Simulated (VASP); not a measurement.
# AlAgAsPSe6 (P1) in VASP: single point with LDA

Aim: the single point of AlAgAsPSe6 with LDA.

Program: VASP 6.6.1. These are calculated values, not measurements. Logs are shortened: lines on timing, memory, paths and dates and some standing lists are left out, and cuts for length are marked.

## 1. The cell of the first run

The typed cell holds 10 atoms: a = 6.475 Å, b = 6.475 Å, c = 7.888 Å, α = 82.46°, β = 74.70°, γ = 60.00°.

## 2. Single point, LDA

File INCAR:

```
SYSTEM = AlAgAsPSe6
ALGO = Normal
EDIFF = 1E-6
ENCUT = 520
ISIF = 2
ISMEAR = 0
LASPH = .TRUE.
LCHARG = .FALSE.
LREAL = .FALSE.
LWAVE = .FALSE.
NBANDS = 41
NELM = 80
PREC = Accurate
SIGMA = 0.01
```

File KPOINTS:

```
k-points
0
G
  4 4 4
  0 0 0
```

File POSCAR:

```
AlAgAsPSe6
1.0
    6.4754268890      0.0000000000      0.0000000000
    3.2370832320      5.6077251320      0.0000000000
    2.0809594580     -0.0060269910      7.6084063750
Al Ag P As Se
1 1 1 1 6
Direct
    0.3311381682      0.3337109928      0.0067241750
    0.6692776787      0.6658347628      0.9939088595
    0.9504680890      0.0002329471      0.1528517812
    0.0506409447      0.9998919888      0.8429752091
    0.5746065850      0.3126422587      0.2285774518
    0.9654888454      0.6487664403      0.2288523280
    0.4042836085      0.6199264817      0.7722829607
    0.1223872139      0.3308368495      0.7725219195
    0.2384243513      0.0396046432      0.2286287842
    0.6932855153      0.0485506351      0.7726765309
```

Potentials or basis: VASP PAW LDA potentials, release 64 (Al, Ag, P, As, Se).

The run is started by

```bash
cat potpaw_LDA.64/Al/POTCAR potpaw_LDA.64/Ag/POTCAR potpaw_LDA.64/P/POTCAR potpaw_LDA.64/As/POTCAR potpaw_LDA.64/Se/POTCAR > POTCAR
mpirun -np 1 vasp_std > vasp.out
```

OUTCAR:

```text
SYSTEM = AlAgAsPSe6
   EDIFF = 1E-6
   ENCUT = 520
   ISIF = 2
   ISMEAR = 0
   LASPH = .TRUE.
   LREAL = .FALSE.
   NELM = 80
   PREC = Accurate

 ion  position               nearest neighbor table
   1  0.331  0.334  0.007-   8 2.57   7 2.57  10 2.57   5 2.60   6 2.60   9 2.60
   2  0.669  0.666  0.994-   8 2.88  10 2.88   7 2.88   5 2.95   6 2.96   9 2.96
   3  0.950  0.000  0.153-   6 2.24   5 2.24   9 2.24   4 2.36
   4  0.051  1.000  0.843-   3 2.36   7 2.38   8 2.38  10 2.38
   5  0.575  0.313  0.229-   3 2.24   1 2.60   2 2.95
   6  0.965  0.649  0.229-   3 2.24   1 2.60   2 2.96
   7  0.404  0.620  0.772-   4 2.38   1 2.57   2 2.88
   8  0.122  0.331  0.773-   4 2.38   1 2.57   2 2.88
   9  0.238  0.040  0.229-   3 2.24   1 2.60   2 2.96
  10  0.693  0.049  0.773-   4 2.38   1 2.57   2 2.88

  Warning from LATTYP: Got some problem with cell dimensions!
  Tried to take original basis but could not verify dimensions!
  LATTYP: Found a triclinic cell.
 ALAT       =     7.8878562460
 B/A-ratio  =     1.1139033018
 C/A-ratio  =     1.9157735729
 COS(alpha) =     0.0454013237
 COS(beta)  =     0.6912625333
 COS(gamma) =     0.7033125255

  Lattice vectors:

 A1 = (  -2.0809594580,   0.0060269910,  -7.6084063750)
 A2 = (   4.3944674310,   0.0060269910,  -7.6084063750)
 A3 = ( -11.7934695790,  -5.6016981410,  -7.6084063750)

Analysis of symmetry for initial positions (statically):
=====================================================================
 Subroutine PRICEL returns:
 Original cell was already a primitive cell.

 Routine SETGRP: Setting up the symmetry group for a
 triclinic supercell.

 Subroutine GETGRP returns: Found  1 space group operations
 (whereof  1 operations were pure point group operations)
 out of a pool of  2 trial point group operations.

The static configuration has the point symmetry C_1 .

Analysis of symmetry for dynamics (positions and initial velocities):
=====================================================================
 Subroutine PRICEL returns:
 Original cell was already a primitive cell.

 Routine SETGRP: Setting up the symmetry group for a
 triclinic supercell.

 Subroutine GETGRP returns: Found  1 space group operations
 (whereof  1 operations were pure point group operations)
 out of a pool of  2 trial point group operations.

The dynamic configuration has the point symmetry C_1 .

 Subroutine INISYM returns: Found  1 space group operations
 (whereof  1 operations are pure point group operations),
 and found     1 'primitive' translations

----------------------------------------------------------------------------------------

                                     Primitive cell

  volume of cell :     276.2796

  direct lattice vectors                    reciprocal lattice vectors
     6.475426889  0.000000000  0.000000000     0.154429973 -0.089145360 -0.042308438
     3.237083232  5.607725132  0.000000000     0.000000000  0.178325431  0.000141260
     2.080959458 -0.006026991  7.608406375     0.000000000  0.000000000  0.131433568

  length of vectors
     6.475426889  6.474974055  7.887856246     0.183263515  0.178325487  0.131433568

  position of ions in fractional coordinates (direct lattice)
     0.331138168  0.333710993  0.006724175
     0.669277679  0.665834763  0.993908860
     0.950468089  0.000232947  0.152851781
     0.050640945  0.999891989  0.842975209
     0.574606585  0.312642259  0.228577452
     0.965488845  0.648766440  0.228852328
     0.404283609  0.619926482  0.772282961
     0.122387214  0.330836850  0.772521920
     0.238424351  0.039604643  0.228628784
     0.693285515  0.048550635  0.772676531

  ion indices of the primitive-cell ions
   primitive index   ion index
                 1           1
                 2           2
                 3           3
                 4           4
                 5           5
                 6           6
                 7           7
                 8           8
                 9           9
                10          10

----------------------------------------------------------------------------------------

 KPOINTS: k-points

Automatic generation of k-mesh.
 Grid dimensions read from file:
 generate k-points for:    4    4    4

 Generating k-lattice:

  Cartesian coordinates                     Fractional coordinates (reciprocal lattice)
     0.038607493 -0.022286340 -0.010577110     0.250000000  0.000000000  0.000000000
     0.000000000  0.044581358  0.000035315     0.000000000  0.250000000  0.000000000
     0.000000000  0.000000000  0.032858392     0.000000000  0.000000000  0.250000000

  Length of vectors
     0.045815879  0.044581372  0.032858392

  Shift w.r.t. Gamma in fractional coordinates (k-lattice)
     0.000000000  0.000000000  0.000000000

 Subroutine IBZKPT returns following result:
 ===========================================

 Found     36 irreducible k-points:

 Following reciprocal coordinates:
            Coordinates               Weight
  0.000000  0.000000  0.000000      1.000000
  0.250000  0.000000 -0.000000      2.000000
  0.500000  0.000000 -0.000000      1.000000
  0.000000  0.250000  0.000000      2.000000
  0.250000  0.250000 -0.000000      2.000000
  0.500000  0.250000 -0.000000      2.000000
[... 16 lines left out ...]
  0.000000 -0.250000  0.250000      2.000000
  0.250000 -0.250000  0.250000      2.000000
 [... further k-points ...]
   k-points           NKPTS =     36   k-points in BZ     NKDIM =     36   number of bands    NBANDS=     41
   number of dos      NEDOS =    301   number of ions     NIONS =     10
   total plane-waves  NPLWV = 138240
   dimension x,y,z NGX =    48 NGY =   48 NGZ =   60
   dimension x,y,z NGXF=    96 NGYF=   96 NGZF=  120
   ions per type =               1   1   1   1   6
   NGX,Y,Z   is equivalent  to a cutoff of  12.32, 12.32, 12.65 a.u.
   NGXF,Y,Z  is equivalent  to a cutoff of  24.65, 24.65, 25.29 a.u.
 SYSTEM =  AlAgAsPSe6
   PREC   = accura    normal or accurate (medium, high low for compatibility)
   ISTART =      0    job   : 0-new  1-cont  2-samecut
   ICHARG =      2    charge: 1-file 2-atom 10-const
   ISPIN  =      1    spin polarized calculation?
   LNONCOLLINEAR =      F non collinear calculations
   LSORBIT =      F    spin-orbit coupling
   LASPH  =      T    aspherical Exc in radial PAW
   ENCUT  =  520.0 eV  38.22 Ry    6.18 a.u.  12.04 12.04 14.67*2*pi/ulx,y,z
   NELM   =     80;   NELMIN=  2; NELMDL= -5     # of ELM steps
   EDIFF  = 0.1E-05   stopping-criterion for ELM
   LREAL  =      F    real-space projection
   EDIFFG = 0.1E-04   stopping-criterion for IOM
   NSW    =      0    number of steps for IOM
   IBRION =     -1    ionic relax: 0-MD 1-quasi-New 2-CG
   NFREE  =      0    steps in history (QN), initial steepest desc. (CG)
   ISIF   =      2    stress and relaxation
   ISYM   =      2    0-nonsym 1-usesym 2-fastsym
   POTIM  = 0.5000    time-step for ionic-motion
   TEBEG  =    0.0;   TEEND  =   0.0 temperature during run
   PSTRESS=    0.0 pullay stress
   NELECT =      60.0000    total number of electrons
   NUPDOWN=      -1.0000    fix difference up-down
   EMIN   =  10.00;   EMAX   =-10.00  energy-range for DOS
   EFERMI =   0.00;   METHOD = LEGACY
   ISMEAR =     0;   SIGMA  =   0.01  broadening in eV -4-tet -1-fermi 0-gaus
   EFERMI_NEDOS =   21; number of points for ismear=-14 and -15
   IALGO  =     38    algorithm
   IMIX   =      4    mixing-type and parameters
     AMIX     =   0.40;   BMIX     =  1.00
     AMIX_MAG =   1.60;   BMIX_MAG =  1.00
  volume/ion in A,a.u.               =      27.63       186.44
  Fermi-wavevector in a.u.,A,eV,Ry     =   0.984031  1.859550 13.174764  0.968318
  Thomas-Fermi vector in A             =   2.115234
   LORBIT       =      0    0 simple, 1 ext, 2 COOP (PROOUT), +10 PAW based schemes
   GGA     = CA    functional components
   LHFCALC =     F    Hartree Fock is set to
   AEXX    =    0.0000 exact exchange contribution
   IVDW    =     0    specifies the selected vdW correction
   LEPSILON=     F    determine dielectric tensor
   LRPA    =     F    only Hartree local field effects (RPA)
 non-spin polarized calculation
 Gauss-broadening in eV      SIGMA  =   0.01
  energy-cutoff  :      520.00
  volume of cell :      276.28
 maximum number of plane-waves:      7466
   NGX = 25   NGY = 25   NGZ = 29

 number of electron      60.0000000 magnetization

 Free energy of the ion-electron system (eV)
  ---------------------------------------------------
  ext. energy  EPLUGINS =         0.00000000
  ---------------------------------------------------
  free energy    TOTEN  =       -46.28768739 eV

  energy without entropy =      -46.28768739  energy(sigma->0) =      -46.28768739

 E-fermi :   2.3573     XC(G=0):  -8.7874

 val. band max:        2.2655720984   @ k =   0.0000   0.0000   0.5000
 cond. band min:       3.0118672140   @ k =   0.0000   0.0000   0.0000
 fundamental gap:      0.7462951156
 Fermi energy:         2.3572623531

 k-point     1 :       0.0000    0.0000    0.0000
  band No.  band energies     occupation
      1     -12.8490      2.00000
      2     -11.8454      2.00000
      3     -10.3756      2.00000
      4     -10.3734      2.00000
      5     -10.0948      2.00000
      6     -10.0938      2.00000
[... 33 lines left out ...]
     40       7.3324      0.00000
     41       7.4702      0.00000

 k-point     2 :       0.2500    0.0000   -0.0000
  band No.  band energies     occupation
      1     -12.7341      2.00000
      2     -11.7260      2.00000
      3     -10.7416      2.00000
      4     -10.4268      2.00000
      5     -10.3615      2.00000
      6     -10.1438      2.00000
[... 957 lines left out ...]
     40       7.3413      0.00000
     41       7.6900      0.00000

 k-point    24 :       0.2500   -0.2500    0.2500
  band No.  band energies     occupation
      1     -12.5877      2.00000
      2     -11.5575      2.00000
      3     -11.0596      2.00000
      4     -10.6453      2.00000
      5     -10.5128      2.00000
      6     -10.1849      2.00000
[... 33 lines left out ...]
     40       7.4311      0.00000
     41       7.6067      0.00000

 [... further k-points ...]

------------------------ aborting loop because EDIFF is reached ----------------------------------------

  FORCE on cell =-STRESS in cart. coord.  units (eV):
  Direction    XX          YY          ZZ          XY          YZ          ZX
  --------------------------------------------------------------------------------------
  -------------------------------------------------------------------------------------
  Total       -6.6547007     -6.6517881     -4.8939868     -0.0022211      0.0035908      0.0030541
  in kB      -38.5913782    -38.5744874    -28.3807950     -0.0128802      0.0208233      0.0177109
  external PRESSURE =     -35.1822202 kB  Pullay stress =       0.0000000 kB

 VOLUME and BASIS-vectors are now :
 -----------------------------------------------------------------------------
  energy-cutoff  :      520.00
  volume of cell :      276.28
      direct lattice vectors                 reciprocal lattice vectors
     6.475426889  0.000000000  0.000000000     0.154429973 -0.089145360 -0.042308438
     3.237083232  5.607725132  0.000000000     0.000000000  0.178325431  0.000141260
     2.080959458 -0.006026991  7.608406375     0.000000000  0.000000000  0.131433568

 POSITION                                       TOTAL-FORCE (eV/Angst)
 -----------------------------------------------------------------------------------
      3.23850      1.87132      0.05116        -0.000651      0.002675     -0.025276
      8.55751      3.72783      7.56206         0.001005     -0.001379     -0.030898
      6.47352      0.00039      1.16296        -0.000622     -0.000545     -0.031967
      5.31885      5.60204      6.41370        -0.000102     -0.000206      0.070165
      5.20853      1.75183      1.73911         0.057813     -0.057615     -0.292079
      8.82830      3.63672      1.74120         0.027177      0.078836     -0.316650
      6.23175      3.47172      5.87584        -0.020693      0.025013      0.320933
      3.47104      1.85059      5.87766        -0.015515     -0.028086      0.304181
      2.14787      0.22071      1.73950        -0.081127     -0.019553     -0.301633
      6.25439      0.26760      5.87884         0.032715      0.000859      0.303224
 -----------------------------------------------------------------------------------
    total drift:                                0.000319     -0.000269     -0.000336

  FREE ENERGIE OF THE ION-ELECTRON SYSTEM (eV)
  ---------------------------------------------------
  free  energy   TOTEN  =       -46.2876873935 eV

  energy  without entropy=      -46.2876873935  energy(sigma->0) =      -46.28768739
```

Run time: 8.9 min. Hardware: 1 thread of AMD EPYC 7R43 (Zen 3), shared host; peak memory 0.53 GiB.

What came out:

```yaml
Free_energy: -46.2877 eV
Pressure: -3.5 GPa
Largest_force: 0.327 eV/Å
Band_gap_on_the_k_mesh: 0.75 eV (least direct gap 0.76 eV)
```

Forces in eV/Å, atoms in the order of the input:
```
Al  -0.001  0.003 -0.025
Ag   0.001 -0.001 -0.031
P   -0.001 -0.001 -0.032
As   0.000  0.000  0.070
Se   0.058 -0.058 -0.292
Se   0.027  0.079 -0.317
Se  -0.021  0.025  0.321
Se  -0.016 -0.028  0.304
Se  -0.081 -0.020 -0.302
Se   0.033  0.001  0.303
```

Levels at points of the mesh, in eV from the valence-band top:
```tsv
k point	band 27	band 28	band 29	band 30	band 31	band 32	band 33	band 34
(0.00, 0.00, 0.00)	-0.82	-0.80	-0.06	-0.01	0.75	1.39	2.70	2.79
(0.50, 0.00, 0.00)	-1.39	-1.11	-0.44	-0.11	1.18	1.85	2.53	2.75
(0.00, 0.50, 0.00)	-1.34	-1.07	-0.36	-0.06	1.19	1.86	2.36	2.50
(0.50, 0.50, 0.00)	-1.38	-1.12	-0.42	-0.11	1.19	1.85	2.48	2.75
(0.00, 0.00, 0.50)	-0.83	-0.82	-0.04	0.00	0.86	1.47	2.68	2.83
(0.50, 0.00, 0.50)	-1.50	-1.06	-0.31	-0.16	1.21	1.89	2.38	2.49
(0.00, 0.50, 0.50)	-1.53	-1.11	-0.37	-0.21	1.21	1.88	2.53	2.69
(0.50, 0.50, 0.50)	-1.50	-1.05	-0.33	-0.15	1.20	1.89	2.40	2.52
```

Caveat: the cell stands under tension; semilocal functionals underestimate gaps, and a narrow one can read as zero.
